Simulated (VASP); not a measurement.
A cell of Sb (a7) near equilibrium:

```yaml
crystal:
  lattice:
    - [4.02128, -2.19293, -0.00189]
    - [4.02128, 2.19293, -0.00189]
    - [2.82710, 0.00000, 3.60376]
  atoms:
    - { symbol: Sb, position: [0.23296, 0.23296, 0.23296] }
    - { symbol: Sb, position: [0.76704, 0.76704, 0.76704] }
```

The numbers are results of PBE GGA, VASP's PBE PAW potentials (set 64) (plane waves; VASP), not measurements.

```tsv
run	ΔE (meV/atom)	σxx	σyy	σzz	largest shear component, with its sign (GPa)	largest force (eV/Å)
as it is	0.0	0.06	-0.02	-0.01	0.03	0.009
after one change	11.1	1.43	3.08	2.69	0.37	0.200
```
Stress is in GPa, positive when the cell is compressed.

Problem. Which change was made?
A. atom 1 (Sb) moved by -0.200 Å along z
B. biaxial strain of -1.0 % in the yz plane
C. biaxial strain of -2.0 % in the yz plane
D. atom 1 (Sb) moved by -0.100 Å along y

Solution. C, biaxial strain of -2.0 % in the yz plane

The compound is Sb in the a7 structure.
